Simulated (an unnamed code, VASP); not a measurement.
**SnSe: VASP beside the unnamed code**

One calculation is typed for both programs; each brings its own data sets. How far apart do they land? The cell is generated by rule, not measured, and may not be a known phase. The cell is taken from a series of runs on this material, whose earlier steps may have relaxed, scaled, displaced or heated it; both programs get it as it stands.

Main program and level: unnamed code; plane waves, with VASP 6.6.1 beside it; PBEsol.

The structure was built from a prototype and need not be the compound's stable phase.

## (1) The starting structure

It takes space group C222_1 (No. 20, orthorhombic). Conventional cell: a = 6.659 Å, b = 6.659 Å, c = 6.659 Å, α = 90.00°, β = 90.00°, γ = 90.00°. Nearest to Sn lie 4 Se at 2.79 to 2.99 Å. Nearest to Se lie 4 Sn at 2.79 to 2.99 Å. Farther neighbours and most contacts between anions are not listed.

## (2) VASP: single point, PBEsol, pair 1

A single point takes one fixed geometry, so differences don't come from the geometry; what else differs is listed under the comparison.

Lines of VASP's logs that name or quote its potential files are left out.

File INCAR:

```
SYSTEM = SnSe
PREC = Accurate
ENCUT = 500
EDIFF = 1E-06
NELM = 120
ISMEAR = 1
SIGMA = 0.15
LREAL = .FALSE.
ALGO = Normal
GGA = PS
NBANDS = 26
LORBIT = 11
LWAVE = .FALSE.
LCHARG = .FALSE.
ISIF = 2
LASPH = .TRUE.
GGA_COMPAT = .FALSE.
KPAR = 2
```

File POSCAR:

```
SnSe
1.0
    0.0000000000     -3.3296317145     -3.3296317145
    0.0000000000      3.3296317145     -3.3296317145
    6.6592634289      0.0000000000      0.0000000000
Sn Se
2 2
Direct
    0.5066740394      0.5066740394      0.5000000000
    0.9933259606      0.9933259606      0.0000000000
    0.0330366868      0.4669633132      0.7500000000
    0.4669633132      0.0330366868      0.2500000000
```

File KPOINTS:

```
Automatic mesh
0
Gamma
8 8 6
0 0 0
```

PAW data sets: Sn_d and Se (PBE family, release 64).

Launch:

```
$ mpirun -np 2 vasp_std
```

Numbers of over 12 decimals in the logs are rounded to 6 here.

What it wrote:

```text
[banner, memory and clock lines left out]
running    2 mpi-ranks, on    1 nodes
 distrk:  each k-point on    1 cores,    2 groups
 distr:  one band on    1 cores,    1 groups

 POSCAR found type information on POSCAR SnSe
 POSCAR found :  2 types and       4 ions
|                                                                             |
|               ----> ADVICE to this user running VASP <----                  |
|                                                                             |
|     You enforced a specific xc type in the INCAR file but a different       |
|     [... a line on the potential file left out ...]
|     I HOPE YOU KNOW WHAT YOU ARE DOING!                                     |
|                                                                             |

 LDA part: xc-table for (Slater+PW92), standard interpolation
 POSCAR, INCAR and KPOINTS ok, starting setup
 FFT: planning ... GRIDC
 FFT: planning ... GRID_SOFT
 FFT: planning ... GRID
 WAVECAR not read
 entering main loop
       N       E                     dE             d eps       ncg     rms          rms(c)
DAV:   1     0.337349842288E+03    0.33735E+03   -0.18539E+04  4374   0.168E+03
DAV:   2     0.301333621421E+02   -0.30722E+03   -0.30174E+03  4474   0.416E+02
DAV:   3    -0.150353021162E+02   -0.45169E+02   -0.44312E+02  5466   0.155E+02
DAV:   4    -0.171981008006E+02   -0.21628E+01   -0.21514E+01  4916   0.351E+01
DAV:   5    -0.172640661350E+02   -0.65965E-01   -0.65894E-01  6292   0.644E+00    0.482E+00
DAV:   6    -0.166803138282E+02    0.58375E+00   -0.15384E+00  5532   0.615E+00    0.294E+00
DAV:   7    -0.166710532344E+02    0.92606E-02   -0.27121E-01  5244   0.195E+00    0.143E+00
DAV:   8    -0.166699239968E+02    0.11292E-02   -0.30179E-02  5280   0.122E+00    0.224E-01
DAV:   9    -0.166695475131E+02    0.37648E-03   -0.67256E-03  5052   0.489E-01    0.771E-02
DAV:  10    -0.166700622114E+02   -0.51470E-03   -0.92252E-04  4550   0.151E-01    0.439E-02
DAV:  11    -0.166702048853E+02   -0.14267E-03   -0.17528E-04  5570   0.592E-02    0.146E-02
DAV:  12    -0.166702166935E+02   -0.11808E-04   -0.30201E-05  4954   0.348E-02    0.588E-03
DAV:  13    -0.166702184821E+02   -0.17885E-05   -0.50766E-06  4008   0.132E-02    0.224E-03
DAV:  14    -0.166702189175E+02   -0.43538E-06   -0.94728E-07  3338   0.674E-03
   1 F= -.16670219E+02 E0= -.16670644E+02  d E =0.127669E-02
```

From OUTCAR (step 2):

```text
ion  position               nearest neighbor table
   1  0.507  0.507  0.500-   3 2.79   4 2.79   3 2.99   4 2.99
   2  0.993  0.993  0.000-   3 2.79   4 2.79   3 2.99   4 2.99
   3  0.033  0.467  0.750-   1 2.79   2 2.79   2 2.99   1 2.99
   4  0.467  0.033  0.250-   1 2.79   2 2.79   2 2.99   1 2.99

  LATTYP: Found a simple tetragonal cell.
 ALAT       =     4.7088103284
 C/A-ratio  =     1.4142135624

 Subroutine GETGRP returns: Found  4 space group operations
 (whereof  2 operations were pure point group operations)

The static configuration has the point symmetry C_2 .
 The point group associated with its full space group is D_2 .

 Found     84 irreducible k-points:

   k-points           NKPTS =     84   k-points in BZ     NKDIM =     84   number of bands    NBANDS=     26

   dimension x,y,z NGX =    36 NGY =   36 NGZ =   50
   dimension x,y,z NGXF=    72 NGYF=   72 NGZF=  100

   ENCUT  =  500.0 eV  36.75 Ry    6.06 a.u.   8.59  8.59 12.14*2*pi/ulx,y,z

   NELECT =      40.0000    total number of electrons

 k-points in reciprocal lattice and weights: Automatic mesh
   0.00000000  0.00000000  0.00000000       0.003
   0.12500000  0.00000000  0.00000000       0.010
   0.25000000  0.00000000  0.00000000       0.010
   0.37500000  0.00000000  0.00000000       0.010
   0.50000000  0.00000000  0.00000000       0.005
   0.12500000  0.12500000  0.00000000       0.005
  -0.12500000  0.12500000  0.00000000       0.005
   0.25000000  0.12500000  0.00000000       0.010
  -0.12500000  0.25000000  0.00000000       0.010
[...]
0.50000000  0.37500000  0.50000000       0.010
   0.50000000  0.50000000  0.50000000       0.003

 average (electrostatic) potential at core
       1-103.9934       2-103.9934       3 -55.1080       4 -55.1080

 E-fermi :   3.0539

 k-point     1 :       0.0000    0.0000    0.0000
  band No.  band energies     occupation
    ...
     17       0.7325      2.00000
     18       0.7770      2.00000
     19       0.8194      2.00000
     20       2.3553      2.00000
     21       3.0153      1.42018
     22       4.4698     -0.00000
     23       4.5212     -0.00000
     24       4.7239     -0.00000
     25       7.2339      0.00000
     26       7.6290      0.00000

 k-point     2 :       0.1250    0.0000    0.0000
  band No.  band energies     occupation
    ...
     16      -0.4749      2.00000
     17       0.6514      2.00000
     18       0.7256      2.00000
     19       0.9324      2.00000
     20       2.4816      2.00000
     21       3.3496     -0.01753
     22       4.4812     -0.00000
     23       4.6857     -0.00000
     24       4.7539     -0.00000
     25       7.0772      0.00000
    ...

 k-point     3 :       0.2500    0.0000    0.0000
  band No.  band energies     occupation
    ...
     16      -0.3662      2.00000
     17       0.2614      2.00000
     18       0.6384      2.00000
     19       1.2941      2.00000
     20       2.5225      2.00001
     21       4.1592     -0.00000
     22       4.5251     -0.00000
     23       4.9605     -0.00000
     24       5.1695     -0.00000
     25       6.5372      0.00000
    ...

  Total       -0.0132120      0.0947914     -0.3477961      0.0000000      0.0000000      0.0000000
  in kB       -0.1433608      1.0285627     -3.7738679      0.0000000      0.0000000      0.0000000
  external PRESSURE =      -0.9628887 kB  Pullay stress =       0.0000000 kB

  energy-cutoff  :      500.00
  volume of cell :      147.66
      direct lattice vectors                 reciprocal lattice vectors
     0.000000000 -3.329631715 -3.329631715     0.000000000 -0.150166758 -0.150166758
     0.000000000  3.329631715 -3.329631715     0.000000000  0.150166758 -0.150166758
     6.659263429  0.000000000  0.000000000     0.150166758  0.000000000  0.000000000

 POSITION                                       TOTAL-FORCE (eV/Angst)
 -----------------------------------------------------------------------------------
      3.32963      0.00000     -3.37408         0.000000      0.000000     -0.118125
      0.00000      0.00000     -6.61482         0.000000      0.000000      0.118125
      4.99445      1.44482     -1.66482         0.000000     -0.069298      0.000000
      1.66482     -1.44482     -1.66482         0.000000      0.069298      0.000000
 -----------------------------------------------------------------------------------
    total drift:                                0.000000     -0.000000     -0.000000

  FREE ENERGIE OF THE ION-ELECTRON SYSTEM (eV)
  ---------------------------------------------------
  free  energy   TOTEN  =       -16.6702189175 eV

  energy  without entropy=      -16.6714956063  energy(sigma->0) =      -16.67064448

 total charge
# of ion       s       p       d       tot
------------------------------------------
    1        1.392   0.703   9.976  12.071
    2        1.392   0.703   9.976  12.071
    3        1.488   2.288   0.019   3.795
    4        1.488   2.288   0.019   3.795
--------------------------------------------------
tot          5.761   5.982  19.989  31.731

[... 3 further parts left out ...]
```

The run ends at a pressure of -0.10 GPa, with forces up to 0.12 eV/Å.

## (3) the unnamed code: single point, PBEsol, pair 1

The unnamed code runs on its default PAW (the set named soft_2) files.

The same cell, functional, mesh and smearing now go to the unnamed code, which takes its cutoff from its data sets.

File input.yaml:

```yaml
crystal:
  lattice:
    - [0.0, -3.3296317145, -3.3296317145]
    - [0.0, 3.3296317145, -3.3296317145]
    - [6.6592634289, 0.0, 0.0]
  atoms:
    - { symbol: Sn, position: [0.5066740394, 0.5066740394, 0.5] }
    - { symbol: Sn, position: [-0.0066740394, -0.0066740394, 0.0] }
    - { symbol: Se, position: [0.0330366868, 0.4669633132, 0.75] }
    - { symbol: Se, position: [0.4669633132, 0.0330366868, 0.25] }
kpoints:
  mp_grid: { grid: [8, 8, 6] }
hamiltonian:
  xc: pbesol
scf:
  occupations: { method: methfessel_paxton, width: 0.15 }
output:
  forces: true
  stress: true
  eigenvalues: true
```

Launch:

```
$ dft run input.yaml --threads 4 --pin off --max-ram 7168MiB --backend cpu --events-out ev --progress --plain --runs-dir out
```

What it wrote:

```text
Engine: dft, aarch64-unknown-linux-gnu
Pseudopotentials: kind: paw
Pseudopotential: Sn, paw, valence charge 14, recommended cutoff 420 eV (normal), Sn.paw
Pseudopotential: Se, paw, valence charge 16, recommended cutoff 420 eV (normal), Se.paw
Functional definition: PBEsol
  exchange = pbesol_x
  correlation = pbesol_c
Crystal: 4 atoms, lattice volume = 147.655 Å³
Basis set: ecut = 420 eV, 2887 PW (Γ), exchange–correlation on 64×64×90 points (8 copies of the dense FFT grid, shifted against one another)
Bands: 36, of which v1, the nominal top of the filled ones, is band 30 counted from 1 (29 counted from 0)
Symmetry: 4 space group operations
Space group: C2221 (ITA 20), of the structure as read, at distance tolerance 5.3e-5 Å
k-points: 84 of 384 (time reversal used)
Non-local potential: Sn, projectors of the file, l = 0: 2, l = 1: 2, l = 2: 2, l = 3: 2
Non-local potential: Se, projectors of the file, l = 0: 2, l = 1: 2, l = 2: 3, l = 3: 1
PAW form: soft (Blöchl's): semilocal exchange-correlation on the pseudo side does not see the compensation charge
PAW frozen core: Sn, regenerated for the run's functional, and the local potential with it (the file was generated under x = pbe(κ = 0.804, μ = 0.219515), c = pbe(β = 0.066725))
PAW frozen core: Se, regenerated for the run's functional, and the local potential with it (the file was generated under x = pbe(κ = 0.804, μ = 0.219515), c = pbe(β = 0.066725))
PAW one-centre angular grid: Sn, 590 points (default); XC on 64 Gauss nodes
PAW one-centre angular grid: Se, 590 points (default); XC on 64 Gauss nodes
Initial density: superposition of atomic densities (neutral atoms: chi_scale 0, normalization atom), corrected by the library's trained network
Initial wavefunctions: pseudopotential atomic-orbital guess
Functional: x = pbesol(κ = 0.804, μ = 0.123457), c = pbesol(β = 0.046)
SCF iter   1: F=—  HF=-22748.426299 eV  |F-HF|=—  |Δ(HF+E_count)|=         —  Δρ=1.60e-3  dr2=2.88e-3  ethr=1.77e-3  ⟨swp⟩=6.3  Hψ=11957  notcnv=0
preconditioner: auto → none  [metal: Δε(μ)=0.010 eV  Ē_g=7.983 eV  σ=0.150 eV  W_gap=0.06  n_scr=36 (ndim 8)  ℏωp=13.7 eV  f_vac=0.183  D(μ)=0.29/eV (n_scr^D=0)  sad-step TF]
SCF iter   2: F=—  HF=-22748.423952 eV  |F-HF|=—  |Δ(HF+E_count)|=   2.35e-3  S|Δr|=    0.00e0  Δρ=1.06e-3  dr2=1.60e-3  ethr=4.80e-6  ⟨swp⟩=2.0  Hψ=6219  notcnv=0
SCF iter   3: F=—  HF=-22748.424889 eV  |F-HF|=—  |Δ(HF+E_count)|=   9.37e-4  S|Δr|=    0.00e0  Δρ=7.88e-4  dr2=1.67e-3  ethr=2.67e-6  ⟨swp⟩=2.0  Hψ=4618  notcnv=0
SCF iter   4: F=—  HF=-22748.424286 eV  |F-HF|=—  |Δ(HF+E_count)|=   6.02e-4  S|Δr|=    0.00e0  Δρ=1.52e-4  dr2=4.53e-5  ethr=2.67e-6  ⟨swp⟩=3.0  Hψ=5477  notcnv=0
SCF iter   5: F=—  HF=-22748.424323 eV  |F-HF|=—  |Δ(HF+E_count)|=   3.70e-5  S|Δr|=    0.00e0  Δρ=1.40e-4  dr2=2.16e-5  ethr=7.55e-8  ⟨swp⟩=2.0  Hψ=4615  notcnv=0
SCF iter   6: F=—  HF=-22748.424316 eV  |F-HF|=—  |Δ(HF+E_count)|=   7.39e-6  S|Δr|=    0.00e0  Δρ=2.77e-5  dr2=1.22e-6  ethr=3.60e-8  ⟨swp⟩=2.0  Hψ=4615  notcnv=0
SCF iter   7: F=—  HF=-22748.424316 eV  |F-HF|=—  |Δ(HF+E_count)|=   1.27e-7  S|Δr|=    0.00e0  Δρ=1.42e-5  dr2=2.72e-7  ethr=2.04e-9  ⟨swp⟩=2.0  Hψ=4617  notcnv=0
SCF iter   8: F=-22748.424316 eV  HF=-22748.424316 eV  |F-HF|=3.42e-8  |Δ(HF+E_count)|=   1.30e-7  S|Δr|=    0.00e0  Δρ=4.70e-6  dr2=2.97e-8  ethr=1.67e-10  ⟨swp⟩=8.1  Hψ=12675  notcnv=0
SCF 1 converged in 8 iterations: F = -22748.424316 eV  dr2 = 2.97e-8
  greatest PAW one-centre occupation: 1.000 electrons in one spin orbital (limit 2), on the Se atom at site 2 (counted from 0), in its partial waves of l = 2
SCF converged after 8 iterations
Stability not checked: this state was not tested for a lower state beside it, because cold or Methfessel-Paxton smearing, or corrected tetrahedra, fill the levels in a way that the test cannot read (fill_not_monotonic; see scf.lower_state_search)
Free energy (F): -22748.424316 eV
Harris-Foulkes:  -22748.424316 eV  (|F-HF|=3.42e-8)
Internal energy: -22748.425573 eV  (E = F + TS)
E sigma→0 (E₀):  -22748.424630 eV
Entropy (-TS):   0.001258 eV (0.314 meV/atom)
Fermi energy:    5.630736 eV
Step filling:    the computed levels leave a gap of 0.0128 eV = 0.1 smearing widths at the electron count; against every level under it full and every level over it empty, smearing changes F+E_penalty+E_count by +0.154 meV and its σ→0 estimate by -0.161 meV
--- Per-component energies (eV) ---
  E_band       = -1158.216074
  E_kinetic    = 606.333967
  E_local      = -8200.535576  (includes V_loc(G=0)·N_el)
  E_nonlocal   = -1247.784016
  E_hartree    = 4166.440577
  E_xc         = -965.189808
  E_vxc        = -388.943390  (∫ρ·V_xc dr)
  E_paw        = -11857.362832  (= ΣΔE_a)
  E_vpaw       = -260.158681  (= ΣTr[D̂ρ^β])
  E_aug_tail   = -0.001220  (compensation charges beyond the density's cutoff)
  E_ewald      = -5252.913246
  E_core_change = 2.586580  (= ΣΔE_core)
  E_smearing   = 0.001258  (= −TS)
  E_closure    = -0.000000  (closes the sum)
  Σ components = -22748.424316   (vs F -22748.424316, Δ=0.00e0)
--- Forces (eV/Å), atoms counted from 1 ---
  atom   1  Sn     0.00000000     0.00000000    -0.10845461
  atom   2  Sn     0.00000000     0.00000000     0.10845461
  atom   3  Se     0.00000000    -0.07632900     0.00000000
  atom   4  Se     0.00000000     0.07632900     0.00000000
  max |Σ_I F_I| component: 2.78e-17 eV/Å
--- Stress (GPa, compression-positive) ---
       -0.037310       0.000000       0.000000
        0.000000       0.094372       0.000000
        0.000000       0.000000      -0.407930
  P = ⅓ Tr σ = -0.1170 GPa (-1.170 kbar)
--- Band table (eV; the first three rows and the last of 84) ---
  k-point 0: bands = [... 26 lower, 3.3090, 3.3536, 3.3961, 4.9300, 5.5936, 7.0505, 7.1014, 7.3048, ... 2 higher]
  k-point 1: bands = [... 26 lower, 3.1915, 3.2312, 3.6277, 4.9233, 5.6396, 6.8364, 7.2939, 7.5167, ... 2 higher]
  k-point 2: bands = [... 26 lower, 2.9111, 2.9368, 4.1313, 4.8557, 5.7803, 6.4135, 7.8134, 8.0234, ... 2 higher]
  k-point 83: bands = [... 26 lower, 1.8534, 1.8534, 5.6268, 5.6268, 7.2793, 7.2793, 7.8988, 7.8988, ... 2 higher]
```

Elapsed: 8.2 s, on 4 threads of Arm Neoverse V2, shared host.

In the SCF lines HF is the Harris–Foulkes energy and dr2 the Hartree energy of the density residual, in eV; the loop may stop once dr2 is under the threshold and the program's other checks hold. Hψ counts applications of the Hamiltonian.

The run ends at a pressure of -0.12 GPa, with forces up to 0.11 eV/Å.

## (4) Differences

Known differences besides the potentials themselves: the data sets hold 60 valence electrons in the unnamed code (on its default PAW (the set named soft_2) files) and 40 in VASP; the cutoff is 420 eV in the unnamed code and 500 eV in VASP; the unnamed code makes its cores anew for this functional, VASP keeps those of its PBE data sets. Total energies have different zeros and are not compared.

Compared:

```csv
quantity,unnamed code,VASP,difference
pressure (GPa),-0.12,-0.10,-0.02
```

Forces (eV/Å; atoms numbered as in POSCAR):

```csv
atom,"unnamed code x, y, z","VASP x, y, z"
Sn1,"0.000, 0.000, -0.108","0.000, 0.000, -0.118"
Sn2,"0.000, 0.000, 0.108","0.000, 0.000, 0.118"
Se3,"0.000, -0.076, 0.000","0.000, -0.069, 0.000"
Se4,"0.000, 0.076, 0.000","0.000, 0.069, 0.000"
```

The forces differ by 4.9 meV/Å r.m.s., which is 8.7 % of the r.m.s. force of 0.056 eV/Å (both taken over all components).

## (5) VASP: single point, PBEsol, pair 2

A single point takes one fixed geometry, so differences don't come from the geometry; what else differs is listed under the comparison.

INCAR is that of step 2.

File POSCAR:

```
SnSe
1.0
    0.0000000000     -3.3296317145     -3.3296317145
    0.0000000000      3.3296317145     -3.3296317145
    6.6592634289      0.0000000000      0.0000000000
Sn Se
2 2
Direct
    0.5097076937      0.5097076937      0.5000000000
    0.9902923063      0.9902923063      0.0000000000
    0.0480533626      0.4519466374      0.7500000000
    0.4519466374      0.0480533626      0.2500000000
```

KPOINTS is that of step 2.

Launch:

```
$ mpirun -np 2 vasp_std
```

What it wrote:

```text
[banner, memory and clock lines left out]
running    2 mpi-ranks, on    1 nodes
[...]
[... a notice as in an earlier step ...]

 LDA part: xc-table for (Slater+PW92), standard interpolation
 POSCAR, INCAR and KPOINTS ok, starting setup
[...]
entering main loop
       N       E                     dE             d eps       ncg     rms          rms(c)
DAV:   1     0.337490865800E+03    0.33749E+03   -0.18545E+04  4372   0.168E+03
DAV:   2     0.300628378033E+02   -0.30743E+03   -0.30195E+03  4472   0.417E+02
DAV:   3    -0.150834064558E+02   -0.45146E+02   -0.44242E+02  5536   0.155E+02
DAV:   4    -0.172206241158E+02   -0.21372E+01   -0.21272E+01  4916   0.350E+01
[...]
DAV:  12    -0.166839764821E+02   -0.94727E-05   -0.25523E-05  5108   0.327E-02    0.607E-03
DAV:  13    -0.166839788672E+02   -0.23851E-05   -0.50986E-06  3960   0.134E-02    0.200E-03
DAV:  14    -0.166839792049E+02   -0.33768E-06   -0.80802E-07  3400   0.681E-03
   1 F= -.16683979E+02 E0= -.16684240E+02  d E =0.783649E-03
```

From OUTCAR (step 5):

```text
  Total        0.0231482      0.1137370     -0.5503164      0.0000000      0.0000000      0.0000000
  in kB        0.2511767      1.2341383     -5.9713764      0.0000000      0.0000000      0.0000000
  external PRESSURE =      -1.4953538 kB  Pullay stress =       0.0000000 kB

 POSITION                                       TOTAL-FORCE (eV/Angst)
 -----------------------------------------------------------------------------------
      3.32963      0.00000     -3.39428         0.000000     -0.000000     -0.205801
      0.00000      0.00000     -6.59462         0.000000     -0.000000      0.205801
      4.99445      1.34482     -1.66482         0.000000      0.006243      0.000000
      1.66482     -1.34482     -1.66482         0.000000     -0.006243      0.000000
 -----------------------------------------------------------------------------------
    total drift:                                0.000000      0.000000     -0.000000

  FREE ENERGIE OF THE ION-ELECTRON SYSTEM (eV)
  ---------------------------------------------------
  free  energy   TOTEN  =       -16.6839792049 eV

  energy  without entropy=      -16.6847628537  energy(sigma->0) =      -16.68424042

[... 2 parts as in an earlier step ...]

[... 1 further part left out ...]
[key lines of the parts left out:]
E-fermi :   3.0451
```

The run ends at a pressure of -0.15 GPa, with forces up to 0.21 eV/Å.

[end of part 1 of 2]

[Lines on the potential files, build, host, timing and source positions are cut from VASP's logs without a mark.]

[Logs are printed without paths, hosts, clocks, repeated set-up lines and the standing remarks that a program may print on its own settings, such as how far it seeks lower states.]

[Hosts, paths, dates, database ids (printed as entryN), source tags and the programs' standing remarks are cut or masked in the printed files.]

[VASP runs that did not converge can be left out without a line of their own.]
